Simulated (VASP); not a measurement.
# Sb2Te4O (C2/m) in VASP: notebook, part 2 of 2

VASP 6.6.1.

## 3. Relaxation of cell and atoms, PBE

This run uses another cell than the first one, of 31.35 Å³/atom, 1.111 times its volume.

The input, INCAR:

```
PREC = Normal
ENCUT = 520
EDIFF = 1E-4
ISMEAR = 0
SIGMA = 0.15
LREAL = F
LASPH = T
NELM = 60
ALGO = Fast
ISIF = 3
LWAVE = F
LCHARG = F
GGA = PE
IBRION = 2
NSW = 24
EDIFFG = -0.08
KPAR = 2
```

The input, KPOINTS:

```
regular mesh
0
Gamma
  3 3 2
```

The input, POSCAR:

```
Sb2Te4O
1.0
    5.0514163000      0.0000000000      0.0000000000
   -2.5257081500      4.3746548400      0.0000000000
    0.0000000000      0.0000000000      9.9309645300
Sb Te O
2 4 1
Direct
    0.0000000000      0.0000000000      0.2214615000
    0.0000000000      0.0000000000      0.7785385000
    0.5000000000      0.0000000000      0.0000000000
    0.0000000000      0.5000000000      0.0000000000
    0.5000000000      0.5000000000      0.0000000000
    0.0000000000      0.0000000000      0.5000000000
    0.0000000000      0.0000000000      0.0000000000
```

Potentials or basis: VASP PAW PBE potentials, release 64 (Sb, Te, O).

Command:

```
$ cat potpaw_PBE.64/Sb/POTCAR potpaw_PBE.64/Te/POTCAR potpaw_PBE.64/O/POTCAR > POTCAR
$ mpirun -np 2 vasp_std > vasp.out
```

OUTCAR:

```text
PREC = Normal
   ENCUT = 520
   EDIFF = 1E-4
   ISMEAR = 0
   LREAL = F
   LASPH = T
   NELM = 60
   ISIF = 3
   GGA = PE
   IBRION = 2
   NSW = 24
   EDIFFG = -0.08

 ion  position               nearest neighbor table
   1  0.000  0.000  0.221-   7 2.20   6 2.77   4 3.35   5 3.35   4 3.35   5 3.35   3 3.35   3 3.35

   2  0.000  0.000  0.779-   7 2.20   6 2.77   4 3.35   5 3.35   4 3.35   5 3.35   3 3.35   3 3.35

   3  0.500  0.000  0.000-   4 2.53   5 2.53   5 2.53   4 2.53   7 2.53   7 2.53   1 3.35   2 3.35
                             1 3.35   2 3.35
   4  0.000  0.500  0.000-   3 2.53   7 2.53   7 2.53   3 2.53   5 2.53   5 2.53   2 3.35   2 3.35
                             1 3.35   1 3.35
   5  0.500  0.500  0.000-   3 2.53   7 2.53   3 2.53   7 2.53   4 2.53   4 2.53   1 3.35   1 3.35
                             2 3.35   2 3.35
   6  0.000  0.000  0.500-   1 2.77   2 2.77
   7  0.000  0.000  0.000-   1 2.20   2 2.20   4 2.53   5 2.53   4 2.53   5 2.53   3 2.53   3 2.53

  LATTYP: Found a hexagonal cell.
 ALAT       =     5.0514163000
 C/A-ratio  =     1.9659762610

  Lattice vectors:

 A1 = (   5.0514163000,   0.0000000000,   0.0000000000)
 A2 = (  -2.5257081500,   4.3746548400,   0.0000000000)
 A3 = (   0.0000000000,   0.0000000000,   9.9309645300)

Analysis of symmetry for initial positions (statically):
=====================================================================
 Subroutine PRICEL returns:
 Original cell was already a primitive cell.

 Routine SETGRP: Setting up the symmetry group for a
 hexagonal supercell.

 Subroutine GETGRP returns: Found 24 space group operations
 (whereof 24 operations were pure point group operations)
 out of a pool of 24 trial point group operations.

The static configuration has the point symmetry D_6h.

Analysis of symmetry for dynamics (positions and initial velocities):
=====================================================================
 Subroutine PRICEL returns:
 Original cell was already a primitive cell.

 Routine SETGRP: Setting up the symmetry group for a
 hexagonal supercell.

 Subroutine GETGRP returns: Found 24 space group operations
[... 114 lines left out ...]
     AMIX_MAG =   1.60;   BMIX_MAG =  1.00
  volume/ion in A,a.u.               =      31.35       211.57
  Fermi-wavevector in a.u.,A,eV,Ry     =   0.928208  1.754059 11.722376  0.861570
  Thomas-Fermi vector in A             =   2.054360
   LORBIT       =      0    0 simple, 1 ext, 2 COOP (PROOUT), +10 PAW based schemes
   GGA     = PE    functional components
   LHFCALC =     F    Hartree Fock is set to
   AEXX    =    0.0000 exact exchange contribution
   IVDW    =     0    specifies the selected vdW correction
   LEPSILON=     F    determine dielectric tensor
   LRPA    =     F    only Hartree local field effects (RPA)
 conjugate gradient relaxation of ions
 non-spin polarized calculation
 RMM-DIIS sequential band-by-band and
 Gauss-broadening in eV      SIGMA  =   0.15
  energy-cutoff  :      520.00
  volume of cell :      219.46
 maximum number of plane-waves:      5953
   NGX = 19   NGY = 19   NGZ = 37

--------------------------------------- Ionic step        1  -------------------------------------------

 number of electron      40.0000017 magnetization

 Free energy of the ion-electron system (eV)
  ---------------------------------------------------
  ext. energy  EPLUGINS =         0.00000000
  ---------------------------------------------------
  free energy    TOTEN  =       -16.13271363 eV

  energy without entropy =      -16.07359345  energy(sigma->0) =      -16.10315354

 E-fermi :   5.3231     XC(G=0):  -8.4118

 val. band max:        5.2270264388   @ k =   0.3333  -0.0000   0.5000
 cond. band min:       5.3471766655   @ k =   0.3333  -0.0000   0.0000
 fundamental gap:      0.1201502267
 Fermi energy:         5.3231341248

 k-point     1 :       0.0000    0.0000    0.0000
  band No.  band energies     occupation
      1     -14.5784      2.00000
      2     -10.5041      2.00000
      3      -5.9789      2.00000
      4      -5.3558      2.00000
      5      -5.0638      2.00000
      6      -4.2161      2.00000
[... 267 lines left out ...]
  FREE ENERGIE OF THE ION-ELECTRON SYSTEM (eV)
  ---------------------------------------------------
  free  energy   TOTEN  =       -22.5197041042 eV

  energy  without entropy=      -22.4736173056  energy(sigma->0) =      -22.49666070

[... ionic steps 4 to 10 ...]

--------------------------------------- Ionic step       11  -------------------------------------------

 number of electron      40.0000014 magnetization

------------------------ aborting loop because EDIFF is reached ----------------------------------------
[... 77 lines left out ...]
--------------------------------------- Ionic step       13  -------------------------------------------

 number of electron      40.0000013 magnetization

 Free energy of the ion-electron system (eV)
  ---------------------------------------------------
  ext. energy  EPLUGINS =         0.00000000
  ---------------------------------------------------
  free energy    TOTEN  =       -22.63260829 eV

  energy without entropy =      -22.52282470  energy(sigma->0) =      -22.57771650

 E-fermi :   2.2821     XC(G=0):  -6.9533

 val. band max:        2.2792179732   @ k =   0.3333   0.3333   0.0000
 cond. band min:       2.3631703465   @ k =   0.0000   0.0000   0.0000
 fundamental gap:      0.0839523733
 Fermi energy:         2.2820663314

 k-point     1 :       0.0000    0.0000    0.0000
  band No.  band energies     occupation
      1     -16.4718      2.00000
      2     -11.0441      2.00000
      3      -8.8161      2.00000
      4      -7.9442      2.00000
      5      -7.8815      2.00000
      6      -7.8815      2.00000
[... 185 lines left out ...]
  FREE ENERGIE OF THE ION-ELECTRON SYSTEM (eV)
  ---------------------------------------------------
  free  energy   TOTEN  =       -22.6326082922 eV

  energy  without entropy=      -22.5228246993  energy(sigma->0) =      -22.57771650

 reached required accuracy - stopping structural energy minimisation
```

CONTCAR:

```text
Sb2Te4O
   1.00000000000000
     6.1078146570968554    0.0000000000000000   -0.0000000000000000
    -3.0539073285484277    5.2895226531805237   -0.0000000000000000
    -0.0000000000000000   -0.0000000000000000    9.7717212542592016
  Sb              Te              O
     2     4     1
Direct
     1.0000000000000000    0.0000000000000000    0.2105938038126278
     0.0000000000000000    1.0000000000000000    0.7894061961873721
     0.5000000000000000    0.0000000000000000    0.0000000000000000
     0.0000000000000000    0.5000000000000000    0.0000000000000000
     0.5000000000000000    0.5000000000000000    0.0000000000000000
     0.0000000000000000    0.0000000000000000    0.5000000000000000
     0.0000000000000000    0.0000000000000000    0.0000000000000000

  0.00000000E+00  0.00000000E+00  0.00000000E+00
  0.00000000E+00  0.00000000E+00  0.00000000E+00
  0.00000000E+00  0.00000000E+00  0.00000000E+00
  0.00000000E+00  0.00000000E+00  0.00000000E+00
  0.00000000E+00  0.00000000E+00  0.00000000E+00
  0.00000000E+00  0.00000000E+00  0.00000000E+00
  0.00000000E+00  0.00000000E+00  0.00000000E+00
```

Wall time 2.2 min (2 MPI ranks of Intel Xeon Platinum 8375C at 2.90GHz (Ice Lake), shared host); peak memory 0.23 GiB.

Results:

| Quantity | Value |
| --- | --- |
| Free energy | -22.6326 eV |
| Relaxed volume | 45.10 Å³/atom |
| Relaxed cell | a = 6.108 Å, b = 6.108 Å, c = 9.772 Å, α = 90.00°, β = 90.00°, γ = 120.00° |
| Space group after relaxing (to 0.05 Å) | P6/mmm (No. 191) |
| Energy gained by relaxing | 928.6 meV/atom |
| Ionic steps | 13 |
| Pressure after relaxing | -0.1 GPa |
| Largest force after relaxing | 0.074 eV/Å |
| Band gap on the k mesh | none (metal or under the smearing width) |

Forces on the atoms (eV/Å):
```
Sb   0.000  0.000  0.074
Sb   0.000  0.000 -0.074
Te   0.000  0.000  0.000
Te   0.000  0.000  0.000
Te   0.000  0.000  0.000
Te   0.000  0.000  0.000
O    0.000  0.000  0.000
```

Step by step:
```csv
step,energy change (eV),largest force (eV/Å),pressure (GPa),volume (Å³)
1,0.0000,0.7660,24.68,219.46
2,-4.5104,1.3266,-4.73,404.15
3,-6.3870,0.2945,-0.36,309.35
4,-6.3860,0.3115,-0.61,312.13
5,-6.4416,0.4168,-0.04,306.90
6,-6.4462,0.4729,0.16,305.24
7,-6.4465,0.4974,0.23,304.55
8,-6.4713,0.3280,0.22,305.61
9,-6.4928,0.0494,0.26,307.15
10,-6.4555,0.7986,0.75,310.20
11,-6.4950,0.0250,0.30,307.62
12,-6.4953,0.1414,0.37,308.07
13,-6.4999,0.0745,-0.07,315.70
```

Final structure:
```
Sb Te O
1.0
     6.10781    0.00000    0.00000
    -3.05391    5.28952    0.00000
     0.00000    0.00000    9.77172
Sb Te O
2 4 1
Direct
  0.00000 0.00000 0.21059
  0.00000 0.00000 0.78941
  0.50000 0.00000 0.00000
  0.00000 0.50000 0.00000
  0.50000 0.50000 0.00000
  0.00000 0.00000 0.50000
  0.00000 0.00000 0.00000
```

Levels at points of the mesh, in eV from the Fermi level:
```tsv
k point	band 18	band 19	band 20	band 21	band 22	band 23
(0.00, 0.00, 0.00)	-1.04	-1.02	-1.02	0.08	1.10	1.10
(0.00, 0.00, 0.50)	-1.02	-1.02	-0.02	-0.02	0.24	0.24
```

Caveat: the k mesh is coarse (spacing up to 0.48 Å⁻¹), so the values aren't converged; the volume moved by over 15 % at a fixed basis, so the end points are rough; the relaxation stopped at a loose force limit of 0.08 eV/Å, so its end isn't a converged minimum. Spin-orbit coupling is left out, which matters for the levels of Sb, Te.

## 4. Relaxation of cell and atoms, PBE

This run uses another cell than the first one, of 31.48 Å³/atom, 1.115 times its volume.

INCAR is that of step 3.

The input, KPOINTS:

```
regular mesh
0
Gamma
  3 3 3
```

The input, POSCAR:

```
Sb2Te4O
1.0
   -3.0953332000      3.0953332000      5.7504529400
    3.0953332000     -3.0953332000      5.7504529400
    3.0953332000      3.0953332000     -5.7504529400
Sb Te O
2 4 1
Direct
    0.2500000000      0.7500000000      0.5000000000
    0.7500000000      0.2500000000      0.5000000000
    0.8682338600      0.8682338600      0.5033567500
    0.6351228900      0.1317661400      0.0000000000
    0.3648771100      0.3648771100      0.4966432500
    0.1317661400      0.6351228900      0.0000000000
    0.5000000000      0.5000000000      0.0000000000
```

Command:

```
$ cat potpaw_PBE.64/Sb/POTCAR potpaw_PBE.64/Te/POTCAR potpaw_PBE.64/O/POTCAR > POTCAR
$ mpirun -np 2 vasp_std > vasp.out
```

It took 3.8 min on 2 MPI ranks of Intel Xeon Platinum 8375C at 2.90GHz (Ice Lake), shared host; peak memory 0.26 GiB.

Results (log left out):

* Free energy: -24.6703 eV
* Relaxed volume: 30.14 Å³/atom
* Relaxed cell: a = 8.065 Å, b = 8.065 Å, c = 8.065 Å, α = 140.44°, β = 140.44°, γ = 57.18°
* Space group after relaxing (to 0.05 Å): I-42m (No. 121)
* Energy gained by relaxing: 452.6 meV/atom
* Ionic steps: 16
* Pressure after relaxing: 0.1 GPa
* Largest force after relaxing: 0.068 eV/Å
* Band gap on the k mesh: none (metal or under the smearing width)

Forces on the atoms (eV/Å):
```
Sb   0.000  0.000  0.000
Sb   0.000  0.000  0.000
Te   0.034  0.034 -0.048
Te  -0.034  0.034  0.048
Te  -0.034 -0.034 -0.048
Te   0.034 -0.034  0.048
O    0.000  0.000  0.000
```

Stress tensor (GPa, compression positive):
```
 0.34  0.00  0.00
 0.00  0.34  0.00
 0.00  0.00 -0.27
```

The path:
| step | energy change (eV) | largest force (eV/Å) | pressure (GPa) | volume (Å³) |
| --- | --- | --- | --- | --- |
| 1 | 0.0000 | 2.3455 | 9.90 | 220.38 |
| 2 | -1.5244 | 0.8041 | -2.95 | 288.39 |
| 3 | -1.6731 | 1.0285 | -0.99 | 269.47 |
| 4 | -1.9678 | 0.9372 | -1.04 | 265.68 |
| 5 | -2.6518 | 0.2733 | -1.23 | 253.91 |
| 6 | -0.6443 | 4.0862 | 4.68 | 228.90 |
| 7 | -2.7231 | 0.0536 | -1.35 | 251.27 |
| 8 | -2.7454 | 0.2567 | -1.11 | 248.45 |
| 9 | -2.7800 | 0.5427 | 1.15 | 232.05 |
| 10 | -2.7912 | 0.4370 | 0.54 | 237.31 |
| 11 | -2.8685 | 0.4101 | 0.45 | 232.53 |
| 12 | -2.9996 | 0.3645 | 0.70 | 223.58 |
| 13 | -3.1221 | 0.2354 | 1.76 | 205.27 |
| 14 | -3.0948 | 0.1547 | -1.63 | 215.67 |
| 15 | -3.1552 | 0.0757 | 0.22 | 209.57 |
| 16 | -3.1680 | 0.0677 | 0.13 | 211.00 |

Final structure:
```
Sb Te O
1.0
    -2.72925    2.72925    7.08156
     2.72925   -2.72925    7.08156
     2.72925    2.72925   -7.08156
Sb Te O
2 4 1
Direct
  0.25000 0.75000 0.50000
  0.75000 0.25000 0.50000
  0.85522 0.85522 0.52624
  0.67101 0.14478 0.00000
  0.32899 0.32899 0.47376
  0.14478 0.67101 0.00000
  0.50000 0.50000 0.00000
```

Levels at points of the mesh, in eV from the Fermi level:
| k point | band 18 | band 19 | band 20 | band 21 | band 22 | band 23 |
| --- | --- | --- | --- | --- | --- | --- |
| (0.00, 0.00, 0.00) | -1.07 | -0.74 | -0.45 | 0.40 | 0.40 | 1.20 |

Caveat: the k mesh is coarse (spacing up to 0.48 Å⁻¹), so the values aren't converged; the relaxation stopped at a loose force limit of 0.08 eV/Å, so its end isn't a converged minimum.
